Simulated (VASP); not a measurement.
A convergence study with VASP on CdF2 (fluorite): a few settings are varied, all else stays as given below, so the limit is that of these other settings.

```
CELL_PARAMETERS angstrom
      0.00000     2.69500     2.69500
      2.69500     0.00000     2.69500
      2.69500     2.69500     0.00000
ATOMIC_POSITIONS crystal
  Cd 0.00000 0.00000 0.00000
  F  0.25000 0.25000 0.25000
  F  0.75000 0.75000 0.75000
```

Method: PBE GGA, VASP's PBE PAW potentials (set 64) (plane waves; VASP). The last row used: 700 eV cut-off, 14×14×14 Γ-centred mesh, second-order Methfessel-Paxton smearing of 0.40 eV, potentials Cd F.

Gaps are read on the run's mesh, which can miss a band edge.

| setting | E (eV/atom) | pressure (GPa) | gap on the mesh (eV) | irreducible k-points |
|---|---|---|---|---|
| ISMEAR = -1, SIGMA = 0.01, 4×4×4 mesh | -3.6229 | 5.87 | 3.068 | 8 |
| ISMEAR = -1, SIGMA = 0.1, 4×4×4 mesh | -3.6229 | 5.87 | 3.068 | 8 |
| ISMEAR = 0, SIGMA = 0.01, 4×4×4 mesh | -3.6229 | 5.87 | 3.068 | 8 |
| ISMEAR = 0, SIGMA = 0.2, 4×4×4 mesh | -3.6229 | 5.87 | 3.068 | 8 |
| ISMEAR = 1, SIGMA = 0.05, 4×4×4 mesh | -3.6229 | 5.87 | 3.068 | 8 |
| ISMEAR = 1, SIGMA = 0.2, 4×4×4 mesh | -3.6229 | 5.85 | 3.069 | 8 |
| ISMEAR = 2, SIGMA = 0.05, 4×4×4 mesh | -3.6229 | 5.87 | 3.068 | 8 |
| ISMEAR = 2, SIGMA = 0.2, 4×4×4 mesh | … | 5.87 | … | 8 |
| ISMEAR = -1, SIGMA = 0.01, 8×8×8 mesh | -3.6232 | 5.87 | 3.069 | 29 |
| ISMEAR = -1, SIGMA = 0.2, 8×8×8 mesh | -3.6232 | 5.87 | 3.069 | 29 |
| ISMEAR = 0, SIGMA = 0.01, 8×8×8 mesh | -3.6232 | 5.87 | 3.069 | 29 |
| ISMEAR = 0, SIGMA = 0.4, 8×8×8 mesh | -3.6232 | 5.87 | 3.069 | 29 |
| ISMEAR = 1, SIGMA = 0.05, 8×8×8 mesh | -3.6232 | 5.87 | 3.069 | 29 |
| ISMEAR = 1, SIGMA = 0.4, 8×8×8 mesh | -3.6207 | 5.77 | 3.078 | 29 |
| ISMEAR = 2, SIGMA = 0.05, 8×8×8 mesh | -3.6232 | 5.87 | 3.069 | 29 |
| ISMEAR = 2, SIGMA = 0.4, 8×8×8 mesh | -3.6228 | 5.83 | 3.081 | 29 |
| ISMEAR = -1, SIGMA = 0.05, 14×14×14 mesh | -3.6232 | 5.86 | 3.072 | 104 |
| ISMEAR = -1, SIGMA = 0.2, 14×14×14 mesh | -3.6232 | 5.87 | 3.072 | 104 |
| ISMEAR = 0, SIGMA = 0.1, 14×14×14 mesh | -3.6232 | 5.86 | 3.072 | 104 |
| ISMEAR = 0, SIGMA = 0.4, 14×14×14 mesh | -3.6232 | 5.86 | 3.072 | 104 |
| ISMEAR = 1, SIGMA = 0.1, 14×14×14 mesh | -3.6232 | 5.86 | 3.073 | 104 |
| ISMEAR = 1, SIGMA = 0.4, 14×14×14 mesh | … | 5.77 | … | 104 |
| ISMEAR = 2, SIGMA = 0.1, 14×14×14 mesh | -3.6232 | 5.86 | 3.072 | 104 |
| ISMEAR = 2, SIGMA = 0.4, 14×14×14 mesh | -3.6228 | 5.83 | 3.085 | 104 |

### Question
Some entries are withheld; supply them.

### Answer

- ISMEAR = 2, SIGMA = 0.2, 4×4×4 mesh, E (eV/atom): -3.6226
- ISMEAR = 2, SIGMA = 0.2, 4×4×4 mesh, gap on the mesh (eV): 3.067
- ISMEAR = 1, SIGMA = 0.4, 14×14×14 mesh, E (eV/atom): -3.6206
- ISMEAR = 1, SIGMA = 0.4, 14×14×14 mesh, gap on the mesh (eV): 3.082

Left out are rungs that failed or repeat a setting and relaxations that didn't move; long series are thinned to 24 rows.

The compound is CdF2 in the fluorite structure. The cell was not relaxed at this level.
